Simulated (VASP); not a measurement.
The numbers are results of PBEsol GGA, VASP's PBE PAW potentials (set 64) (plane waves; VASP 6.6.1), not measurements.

A VASP calculation is set up with these files.

File POSCAR:
```
FeO
1.0
  4.4524030721   2.4698917461   2.4698917461
  2.4698917461   4.4524030721   2.4698917461
  2.4698917461   2.4698917461   4.4524030721
Fe O
2 2
Cart
  0.0000000000   0.0000000000   0.0000000000
  4.6960932822   4.6960932822   4.6960932822
  2.3480466411   2.3480466411   2.3480466411
  7.0441399232   7.0441399232   7.0441399232
```

**KPOINTS**
```
K-points
0
gamma
11 11 11
0 0 0
```

**INCAR**
```
SYSTEM=FeO
PREC=Accurate; ENCUT=520; LREAL=.FALSE.
LASPH=.TRUE.
EDIFF=1E-6; NELM=100; ALGO=Normal
LMAXMIX=4
ISMEAR=1; SIGMA=0.1
GGA=PS
MAGMOM=4.0 -4.0 2*0.0
ISPIN=2
IBRION=2; NSW=60; ISIF=3
EDIFFG=-0.02
LWAVE=.FALSE.; LCHARG=.FALSE.; LORBIT=10
```

POTCAR, in this order: Fe O (PBE.64 set). Program: vasp_std.

Output

**OUTCAR**
```
 ion  position               nearest neighbor table
   1  0.000  0.000  0.000-   4 2.11   4 2.11   3 2.11   3 2.11   4 2.11   3 2.11
   2  0.500  0.500  0.500-   3 2.11   3 2.11   4 2.11   4 2.11   3 2.11   4 2.11
   3  0.250  0.250  0.250-   1 2.11   1 2.11   2 2.11   2 2.11   1 2.11   2 2.11
   4  0.750  0.750  0.750-   2 2.11   2 2.11   1 2.11   1 2.11   2 2.11   1 2.11
  LATTYP: Found a trigonal (rhomboedric) cell.
 ALAT       =     5.6590302695
 COS(alpha) =     0.8772709647
 Subroutine PRICEL returns following result:
  LATTYP: Found a trigonal (rhomboedric) cell.
 ALAT       =     3.1577415152
 COS(alpha) =     0.6058348710
 Subroutine GETGRP returns: Found 12 space group operations
The static configuration has the point symmetry D_3d.
The dynamic configuration has the point symmetry D_3d.
The overall configuration has the point symmetry D_3d.
 Subroutine INISYM returns: Found 12 space group operations
 Subroutine IBZKPT returns following result:
 Found    146 irreducible k-points:

 Following reciprocal coordinates:
            Coordinates               Weight
  0.000000  0.000000  0.000000      1.000000
  0.090909  0.000000  0.000000      6.000000
  0.181818  0.000000  0.000000      6.000000
  0.272727 -0.000000 -0.000000      6.000000
  0.363636 -0.000000 -0.000000      6.000000
  0.454545 -0.000000 -0.000000      6.000000
  0.090909  0.090909 -0.000000      6.000000
  0.181818  0.090909 -0.000000     12.000000
  0.272727  0.090909 -0.000000     12.000000
  0.363636  0.090909  0.000000     12.000000
  0.454545  0.090909  0.000000     12.000000
 -0.454545  0.090909  0.000000     12.000000
 -0.363636  0.090909  0.000000     12.000000
 -0.272727  0.090909  0.000000     12.000000
 -0.181818  0.090909  0.000000     12.000000
 -0.090909  0.090909  0.000000      6.000000
  0.181818  0.181818  0.000000      6.000000
  0.272727  0.181818 -0.000000     12.000000
  0.363636  0.181818  0.000000     12.000000
  0.454545  0.181818  0.000000     12.000000
 -0.454545  0.181818  0.000000     12.000000
 -0.363636  0.181818  0.000000     12.000000
 -0.272727  0.181818  0.000000     12.000000
 -0.181818  0.181818  0.000000      6.000000
  0.272727  0.272727 -0.000000      6.000000
  0.363636  0.272727  0.000000     12.000000
  0.454545  0.272727 -0.000000     12.000000
 -0.454545  0.272727  0.000000     12.000000
 -0.363636  0.272727  0.000000     12.000000
 -0.272727  0.272727  0.000000      6.000000
  0.363636  0.363636 -0.000000      6.000000
  0.454545  0.363636 -0.000000     12.000000
 -0.454545  0.363636  0.000000     12.000000
 -0.363636  0.363636  0.000000      6.000000
  0.454545  0.454545  0.000000      6.000000
 -0.454545  0.454545  0.000000      6.000000
  0.090909  0.090909  0.090909      2.000000
  0.181818  0.090909  0.090909      6.000000
  0.272727  0.090909  0.090909      6.000000
  0.363636  0.090909  0.090909      6.000000
   k-points           NKPTS =    146   k-points in BZ     NKDIM =    146   number of bands    NBANDS=     18
   number of dos      NEDOS =    301   number of ions     NIONS =      4
   total plane-waves  NPLWV =  74088
   dimension x,y,z NGX =    42 NGY =   42 NGZ =   42
   dimension x,y,z NGXF=    84 NGYF=   84 NGZF=   84
   ions per type =               2   2
   PREC   = accura    normal or accurate (medium, high low for compatibility)
   ISTART =      0    job   : 0-new  1-cont  2-samecut
   ICHARG =      2    charge: 1-file 2-atom 10-const
   ISPIN  =      2    spin polarized calculation?
   LNONCOLLINEAR =      F non collinear calculations
   LSORBIT =      F    spin-orbit coupling
   INIWAV =      1    electr: 0-lowe 1-rand  2-diag
...
```

OSZICAR:
```
       N       E                     dE             d eps       ncg     rms          rms(c)
DAV:   1     0.252923224538E+03    0.25292E+03   -0.14041E+04 10632   0.192E+03
DAV:   2     0.324980960342E+01   -0.24967E+03   -0.24128E+03 10554   0.408E+02
DAV:   3    -0.351178585574E+02   -0.38368E+02   -0.36587E+02 15590   0.168E+02
DAV:   4    -0.369319641578E+02   -0.18141E+01   -0.17632E+01 14076   0.365E+01
DAV:   5    -0.369730808248E+02   -0.41117E-01   -0.40989E-01 14938   0.489E+00    0.229E+01
DAV:   6    -0.330961693040E+02    0.38769E+01   -0.60245E+01 16466   0.110E+02    0.245E+01
DAV:   7    -0.318671855538E+02    0.12290E+01   -0.93529E+00 16188   0.678E+01    0.129E+01
DAV:   8    -0.319342656979E+02   -0.67080E-01   -0.13325E+00 11506   0.968E+00    0.774E+00
DAV:   9    -0.318792059353E+02    0.55060E-01   -0.20577E-01 17572   0.107E+01    0.143E+00
DAV:  10    -0.318837293439E+02   -0.45234E-02   -0.58817E-02 13944   0.529E+00    0.410E-01
DAV:  11    -0.318826969024E+02    0.10324E-02   -0.13466E-02 16122   0.192E+00    0.983E-02
DAV:  12    -0.318827689136E+02   -0.72011E-04   -0.92398E-04 10986   0.305E-01    0.688E-02
DAV:  13    -0.318827563859E+02    0.12528E-04   -0.21695E-04 14730   0.195E-01    0.305E-02
DAV:  14    -0.318827562223E+02    0.16354E-06   -0.13950E-05 12528   0.769E-02    0.891E-03
DAV:  15    -0.318827561511E+02    0.71221E-07   -0.19406E-06  5440   0.168E-02
   1 F= -.31882756E+02 E0= -.31882199E+02  d E =-.318828E+02  mag=     0.0000
```

OUTCAR:
```
------------------------ aborting loop because EDIFF is reached ----------------------------------------
  FORCE on cell =-STRESS in cart. coord.  units (eV):
  Direction    XX          YY          ZZ          XY          YZ          ZX
  --------------------------------------------------------------------------------------
  Total        0.0759280      0.0759280      0.0759280      0.0434683      0.0434683      0.0434683
  in kB        3.2954494      3.2954494      3.2954494      1.8866237      1.8866237      1.8866237
  external PRESSURE =       3.2954494 kB  Pullay stress =       0.0000000 kB
  volume of cell :       36.91
      direct lattice vectors                 reciprocal lattice vectors
     4.452403072  2.469891746  2.469891746     0.371764318 -0.132646419 -0.132646419
     2.469891746  4.452403072  2.469891746    -0.132646419  0.371764318 -0.132646419
     2.469891746  2.469891746  4.452403072    -0.132646419 -0.132646419  0.371764318
 POSITION                                       TOTAL-FORCE (eV/Angst)
 -----------------------------------------------------------------------------------
      0.00000      0.00000      0.00000        -0.000000      0.000000     -0.000000
      4.69609      4.69609      4.69609        -0.000000      0.000000     -0.000000
      2.34805      2.34805      2.34805         0.000000      0.000000      0.000000
      7.04414      7.04414      7.04414        -0.000000     -0.000000     -0.000000
 -----------------------------------------------------------------------------------
    total drift:                                0.000000     -0.000000     -0.000000
  FREE ENERGIE OF THE ION-ELECTRON SYSTEM (eV)
  ---------------------------------------------------
  free  energy   TOTEN  =       -31.8827561511 eV

  energy  without entropy=      -31.8810859109  energy(sigma->0) =      -31.88219940

 total charge

# of ion       s       p       d       tot
------------------------------------------
    1        0.318   0.414   6.180   6.912
    2        0.318   0.414   6.180   6.912
    3        1.560   3.422   0.000   4.982
    4        1.560   3.422   0.000   4.982
--------------------------------------------------
tot          3.756   7.672  12.360  23.787

 magnetization (x)

# of ion       s       p       d       tot
------------------------------------------
    1       -0.001  -0.009   3.341   3.330
    2        0.001   0.009  -3.341  -3.330
    3        0.000   0.000   0.000   0.000
    4        0.000   0.000   0.000   0.000
--------------------------------------------------
tot          0.000   0.000   0.000   0.000

 reached required accuracy - stopping structural energy minimisation
```
(Selected blocks of OUTCAR.)

The compound is FeO in the rock salt, AFM-II order structure. It was relaxed first, which changed the volume by -9 %. The start is the result of an earlier pass.
